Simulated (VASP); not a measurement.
```yaml
crystal:
  lattice:
    - [3.46408, 0.00000, 0.00000]
    - [0.00000, 3.46408, 0.00000]
    - [0.00000, 0.00000, 3.46408]
  atoms:
    - { symbol: Fe, position: [0.00000, 0.00000, 0.00000] }
    - { symbol: Ni, position: [0.00000, 0.50000, 0.50000] }
    - { symbol: Ni, position: [0.50000, 0.00000, 0.50000] }
    - { symbol: Ni, position: [0.50000, 0.50000, 0.00000] }
```

Method: PBEsol GGA, VASP's PBE PAW potentials (set 64) (plane waves; VASP). Settings: 300 eV cut-off, 8×8×8 Γ-centred mesh, Fermi-Dirac smearing of 0.10 eV, potentials Fe Ni.

At this cut-off the stress carries a Pulay error, which pulls relaxed volumes low. The run has a spin-polarised start.

Question: Predict the cell moment, energy per atom (σ→0), pressure, band gap (on the k-mesh) with the smallest direct gap where there is one.

Answer: 
- band gap (on the k-mesh) = none (metal, semimetal or under 0.01 eV)
- cell moment = 4.63 μB
- energy per atom (σ→0) = -6.917 eV/atom
- pressure = 4.57 GPa

Question: Give the moment on each site (PAW-sphere projection).

Answer: 
```
site  moment (μB)
----  -----------
Fe1          2.79
Ni2          0.61
Ni3          0.61
Ni4          0.61
```

The absolute energy has meaning only against runs of the same code, potentials and settings.

The structure comes from a computed database's FeNi3 entry; how it stands against other phases isn't given here. The cell was rescaled from that entry and not relaxed at this level, so its lattice constant is not an equilibrium value and the pressure and moments belong to this volume.
